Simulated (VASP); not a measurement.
Level of theory: PBE GGA, VASP's PBE PAW potentials (set 64) (plane waves; VASP).

VASP input:

File KPOINTS:
```
Automatic mesh
0
Gamma
9 7 1
0 0 0
```

INCAR:
```
# general
SYSTEM  = RuAl(110) slab
PREC    = Normal
ENCUT   = 400
LREAL   = .FALSE.
LASPH   = .TRUE.   # aspherical one-centre terms

# electronic loop
EDIFF   = 1E-5   # SCF stop (eV)
NELM    = 100   # most electronic steps
NELMIN  = 4
ALGO    = Normal
LMAXMIX = 4

# smearing
ISMEAR  = 1
SIGMA   = 0.1   # width (eV)

# functional
GGA     = PE   # PBE

# ions
IBRION  = 2
NSW     = 50
ISIF    = 2
EDIFFG  = -0.03

# output
LWAVE   = .TRUE.
LCHARG  = .FALSE.

# other
LDIPOL  = .TRUE.
IDIPOL  = 3
DIPOL   = 0.5 0.5 0.5
```

**POSCAR**
```
RuAl(110) slab
1
    3.0038679033     0.0000000000     0.0000000000
    0.0000000000     4.2481111789     0.0000000000
    0.0000000000     0.0000000000    29.9379590403
Al Ru
7 7
Direct
  0.5000000000   0.0000000000   0.2871540000
  0.5000000000   0.5000000000   0.3581030000
  0.5000000000   0.0000000000   0.4290510000
  0.5000000000   0.5000000000   0.5000000000
  0.5000000000   0.0000000000   0.5709490000
  0.5000000000   0.5000000000   0.6418970000
  0.5000000000   0.0000000000   0.7128460000
  0.0000000000   0.5000000000   0.2871540000
  0.0000000000   0.0000000000   0.3581030000
  0.0000000000   0.5000000000   0.4290510000
  0.0000000000   0.0000000000   0.5000000000
  0.0000000000   0.5000000000   0.5709490000
  0.0000000000   0.0000000000   0.6418970000
  0.0000000000   0.5000000000   0.7128460000
```

POTCAR, in this order: Al Ru_pv (PBE.64 set). Program: vasp_std.

Output

File OSZICAR:
```
...
DAV:   4    -0.102929599377E+03   -0.11304E+01   -0.11236E+01  3729   0.104E+01
DAV:   5    -0.102976644231E+03   -0.47045E-01   -0.47036E-01  4078   0.187E+00    0.299E+01
DAV:   6    -0.132396282243E+03   -0.29420E+02   -0.19486E+02  3499   0.594E+01    0.409E+01
DAV:   7    -0.101317271977E+03    0.31079E+02   -0.16667E+02  3642   0.494E+01    0.158E+01
DAV:   8    -0.999859883975E+02    0.13313E+01   -0.62796E+01  3203   0.337E+01    0.161E+01
DAV:   9    -0.965921540105E+02    0.33938E+01   -0.21731E+01  3239   0.212E+01    0.601E+00
DAV:  10    -0.964005071773E+02    0.19165E+00   -0.22403E+00  3218   0.661E+00    0.368E+00
DAV:  11    -0.964218686234E+02   -0.21361E-01   -0.56425E-01  3279   0.486E+00    0.349E+00
DAV:  12    -0.963194838238E+02    0.10238E+00   -0.29263E-01  3249   0.343E+00    0.245E+00
DAV:  13    -0.962808128283E+02    0.38671E-01   -0.31113E-01  3231   0.211E+00    0.173E+00
DAV:  14    -0.962565420627E+02    0.24271E-01   -0.10870E-01  3358   0.151E+00    0.804E-01
DAV:  15    -0.962551435036E+02    0.13986E-02   -0.29243E-02  3268   0.765E-01    0.726E-01
DAV:  16    -0.962521374135E+02    0.30061E-02   -0.83158E-03  3530   0.397E-01    0.413E-01
DAV:  17    -0.962507815249E+02    0.13559E-02   -0.46370E-03  3418   0.380E-01    0.133E-01
DAV:  18    -0.962510038821E+02   -0.22236E-03   -0.16758E-03  3215   0.163E-01    0.585E-02
DAV:  19    -0.962513663543E+02   -0.36247E-03   -0.34793E-04  3228   0.890E-02    0.423E-02
DAV:  20    -0.962519863024E+02   -0.61995E-03   -0.81345E-04  2645   0.976E-02    0.721E-02
DAV:  21    -0.962520665066E+02   -0.80204E-04   -0.10100E-04  2521   0.418E-02    0.362E-02
DAV:  22    -0.962522627034E+02   -0.19620E-03   -0.54578E-05  2487   0.241E-02    0.114E-02
DAV:  23    -0.962523022814E+02   -0.39578E-04   -0.10801E-05  1960   0.112E-02    0.333E-03
DAV:  24    -0.962523419133E+02   -0.39632E-04   -0.97111E-06  1972   0.837E-03    0.714E-03
DAV:  25    -0.962523557302E+02   -0.13817E-04   -0.22212E-06  1965   0.488E-03    0.478E-03
DAV:  26    -0.962523895515E+02   -0.33821E-04   -0.23637E-06  1831   0.425E-03    0.143E-03
DAV:  27    -0.962524112444E+02   -0.21693E-04   -0.14378E-06  1881   0.279E-03    0.110E-03
DAV:  28    -0.962524186706E+02   -0.74262E-05   -0.45457E-07  1760   0.170E-03
   1 F= -.96252419E+02 E0= -.96253774E+02  d E =-.962524E+02
       N       E                     dE             d eps       ncg     rms          rms(c)
DAV:   1    -0.962518212146E+02    0.59003E-03   -0.61512E-01  3071   0.676E+00    0.168E-01
DAV:   2    -0.962586054424E+02   -0.67842E-02   -0.57567E-02  3016   0.129E+00    0.502E-01
DAV:   3    -0.962560028235E+02    0.26026E-02   -0.27043E-02  3402   0.717E-01    0.244E-01
DAV:   4    -0.962554322280E+02    0.57060E-03   -0.41260E-03  3433   0.327E-01    0.859E-02
DAV:   5    -0.962554007902E+02    0.31438E-04   -0.60718E-04  3397   0.159E-01    0.639E-02
DAV:   6    -0.962553781691E+02    0.22621E-04   -0.16038E-04  3112   0.932E-02    0.276E-02
DAV:   7    -0.962553781174E+02    0.51734E-07   -0.66958E-05  2910   0.632E-02
   2 F= -.96255378E+02 E0= -.96256786E+02  d E =-.295945E-02
       N       E                     dE             d eps       ncg     rms          rms(c)
DAV:   1    -0.962493968236E+02    0.59813E-02   -0.12954E+00  3070   0.979E+00    0.245E-01
DAV:   2    -0.962634038096E+02   -0.14007E-01   -0.12014E-01  3065   0.185E+00    0.710E-01
DAV:   3    -0.962582805266E+02    0.51233E-02   -0.57117E-02  3408   0.102E+00    0.358E-01
DAV:   4    -0.962570445044E+02    0.12360E-02   -0.90554E-03  3434   0.501E-01    0.126E-01
DAV:   5    -0.962569712152E+02    0.73289E-04   -0.13050E-03  3437   0.229E-01    0.934E-02
DAV:   6    -0.962569273796E+02    0.43836E-04   -0.36153E-04  3250   0.139E-01    0.447E-02
DAV:   7    -0.962569196019E+02    0.77777E-05   -0.15850E-04  3312   0.974E-02    0.282E-02
DAV:   8    -0.962569142620E+02    0.53399E-05   -0.30660E-05  2175   0.441E-02
   3 F= -.96256914E+02 E0= -.96258371E+02  d E =-.449559E-02
       N       E                     dE             d eps       ncg     rms          rms(c)
DAV:   1    -0.962571905830E+02   -0.27098E-03   -0.81358E-02  2903   0.233E+00    0.605E-02
DAV:   2    -0.962576878872E+02   -0.49730E-03   -0.53128E-03  2970   0.403E-01    0.840E-02
DAV:   3    -0.962577245632E+02   -0.36676E-04   -0.16445E-03  3395   0.204E-01    0.102E-01
DAV:   4    -0.962576183465E+02    0.10622E-03   -0.95986E-04  3408   0.125E-01    0.419E-02
DAV:   5    -0.962576065113E+02    0.11835E-04   -0.15873E-04  2953   0.723E-02    0.253E-02
DAV:   6    -0.962576089728E+02   -0.24616E-05   -0.68608E-05  2682   0.573E-02
   4 F= -.96257609E+02 E0= -.96259124E+02  d E =-.694711E-03
       N       E                     dE             d eps       ncg     rms          rms(c)
DAV:   1    -0.962574420098E+02    0.16450E-03   -0.78736E-02  2911   0.230E+00    0.602E-02
DAV:   2    -0.962578883548E+02   -0.44635E-03   -0.48799E-03  2930   0.393E-01    0.686E-02
DAV:   3    -0.962578496418E+02    0.38713E-04   -0.34579E-04  3431   0.155E-01    0.360E-02
DAV:   4    -0.962578645626E+02   -0.14921E-04   -0.25682E-04  2973   0.872E-02    0.454E-02
DAV:   5    -0.962578722585E+02   -0.76959E-05   -0.48935E-04  2882   0.892E-02    0.518E-02
DAV:   6    -0.962578494910E+02    0.22768E-04   -0.23016E-04  2692   0.687E-02    0.271E-02
DAV:   7    -0.962578409056E+02    0.85854E-05   -0.32455E-05  2219   0.420E-02
   5 F= -.96257841E+02 E0= -.96259419E+02  d E =-.926644E-03
       N       E                     dE             d eps       ncg     rms          rms(c)
DAV:   1    -0.962567544054E+02    0.10951E-02   -0.29848E-01  3085   0.447E+00    0.101E-01
DAV:   2    -0.962606270815E+02   -0.38727E-02   -0.30253E-02  3038   0.817E-01    0.421E-01
DAV:   3    -0.962584578765E+02    0.21692E-02   -0.13767E-02  3573   0.533E-01    0.706E-02
DAV:   4    -0.962584660656E+02   -0.81891E-05   -0.76515E-04  3285   0.134E-01    0.479E-02
DAV:   5    -0.962584621905E+02    0.38752E-05   -0.23024E-04  3333   0.111E-01    0.388E-02
DAV:   6    -0.962584589740E+02    0.32164E-05   -0.10491E-04  2709   0.689E-02    0.269E-02
DAV:   7    -0.962584546318E+02    0.43422E-05   -0.41122E-05  2441   0.478E-02
   6 F= -.96258455E+02 E0= -.96260099E+02  d E =-.613726E-03
       N       E                     dE             d eps       ncg     rms          rms(c)
DAV:   1    -0.962544422730E+02    0.40167E-02   -0.75781E-01  3085   0.713E+00    0.160E-01
DAV:   2    -0.962635989445E+02   -0.91567E-02   -0.72798E-02  3030   0.127E+00    0.628E-01
DAV:   3    -0.962588120432E+02    0.47869E-02   -0.31690E-02  3566   0.789E-01    0.114E-01
DAV:   4    -0.962587992378E+02    0.12805E-04   -0.19225E-03  3309   0.203E-01    0.720E-02
DAV:   5    -0.962588018694E+02   -0.26316E-05   -0.57070E-04  3396   0.173E-01    0.641E-02
DAV:   6    -0.962587836783E+02    0.18191E-04   -0.26980E-04  3203   0.113E-01    0.400E-02
DAV:   7    -0.962587767836E+02    0.68947E-05   -0.10377E-04  2865   0.733E-02    0.245E-02
DAV:   8    -0.962587716930E+02    0.50906E-05   -0.49067E-05  2247   0.391E-02
   7 F= -.96258772E+02 E0= -.96260524E+02  d E =-.930787E-03
       N       E                     dE             d eps       ncg     rms          rms(c)
DAV:   1    -0.962561337598E+02    0.26430E-02   -0.47311E-01  3047   0.583E+00    0.115E-01
DAV:   2    -0.962607543069E+02   -0.46205E-02   -0.40074E-02  3002   0.100E+00    0.377E-01
DAV:   3    -0.962591844884E+02    0.15698E-02   -0.14173E-02  3552   0.526E-01    0.110E-01
DAV:   4    -0.962591038929E+02    0.80596E-04   -0.15983E-03  3485   0.175E-01    0.692E-02
DAV:   5    -0.962590708684E+02    0.33024E-04   -0.26063E-04  3420   0.117E-01    0.409E-02
DAV:   6    -0.962590747420E+02   -0.38736E-05   -0.13818E-04  2769   0.675E-02    0.266E-02
DAV:   7    -0.962590788140E+02   -0.40720E-05   -0.53665E-05  2560   0.602E-02
   8 F= -.96259079E+02 E0= -.96260865E+02  d E =-.307121E-03
```

OUTCAR:
```
------------------------ aborting loop because EDIFF is reached ----------------------------------------
  FORCE on cell =-STRESS in cart. coord.  units (eV):
  Direction    XX          YY          ZZ          XY          YZ          ZX
  --------------------------------------------------------------------------------------
  Total       -4.1143043     -6.2173442     -0.9106079      0.0000000      0.0000000      0.0000000
  in kB      -17.2547273    -26.0745364     -3.8189424      0.0000000      0.0000000      0.0000000
  external PRESSURE =     -15.7160687 kB  Pullay stress =       0.0000000 kB
  volume of cell :      382.03
      direct lattice vectors                 reciprocal lattice vectors
     3.003867903  0.000000000  0.000000000     0.332904120  0.000000000  0.000000000
     0.000000000  4.248111179  0.000000000     0.000000000  0.235398736  0.000000000
     0.000000000  0.000000000 29.937959040     0.000000000  0.000000000  0.033402411
 POSITION                                       TOTAL-FORCE (eV/Angst)
 -----------------------------------------------------------------------------------
      1.50193      4.24811      8.63490         0.000000      0.000000     -0.004614
      1.50193      2.12406     10.72098         0.000000      0.000000      0.011342
      1.50193      4.24811     12.84447         0.000000      0.000000      0.000453
      1.50193      2.12406     14.96898         0.000000      0.000000      0.000000
      1.50193      4.24811     17.09349         0.000000      0.000000     -0.000453
      1.50193      2.12406     19.21698         0.000000      0.000000     -0.011342
      1.50193      4.24811     21.30306         0.000000      0.000000      0.004614
      3.00387      2.12406      8.61184         0.000000      0.000000      0.027933
      3.00387      4.24811     10.73927         0.000000      0.000000     -0.005457
      0.00000      2.12406     12.84027         0.000000      0.000000     -0.000275
      0.00000      4.24811     14.96898         0.000000      0.000000      0.000000
      0.00000      2.12406     17.09769         0.000000      0.000000      0.000275
      3.00387      4.24811     19.19869         0.000000      0.000000      0.005457
      0.00000      2.12406     21.32611        -0.000000     -0.000000     -0.027933
 -----------------------------------------------------------------------------------
    total drift:                                0.000000      0.000000      0.000000
  FREE ENERGIE OF THE ION-ELECTRON SYSTEM (eV)
  ---------------------------------------------------
  free  energy   TOTEN  =       -96.2590788140 eV

  energy  without entropy=      -96.2644375471  energy(sigma->0) =      -96.26086506

 reached required accuracy - stopping structural energy minimisation
```
(Selected blocks of OUTCAR.)

File CONTCAR:
```
RuAl(110) slab
   1.00000000000000
     3.0038679033000002    0.0000000000000000    0.0000000000000000
     0.0000000000000000    4.2481111789000003    0.0000000000000000
     0.0000000000000000    0.0000000000000000   29.9379590403000009
  Al              Ru
     7     7
Direct
     0.5000000000000000    1.0000000000000000    0.2884264682787370
     0.5000000000000000    0.5000000000000000    0.3581066190356296
     0.5000000000000000    1.0000000000000000    0.4290362970527272
     0.5000000000000000    0.5000000000000000    0.5000000000000000
     0.5000000000000000    1.0000000000000000    0.5709637029472727
     0.5000000000000000    0.5000000000000000    0.6418933809643703
     0.5000000000000000    1.0000000000000000    0.7115735317212629
     1.0000000000000000    0.5000000000000000    0.2876563507609020
     1.0000000000000000    1.0000000000000000    0.3587175581349452
     0.0000000000000000    0.5000000000000000    0.4288959872872351
     0.0000000000000000    1.0000000000000000    0.5000000000000000
     0.0000000000000000    0.5000000000000000    0.5711040127127648
     1.0000000000000000    1.0000000000000000    0.6412824418650548
     0.0000000000000000    0.5000000000000000    0.7123436492390981
```

The cell is a thin slab with vacuum, built from RuAl (CsCl type): (110) face.
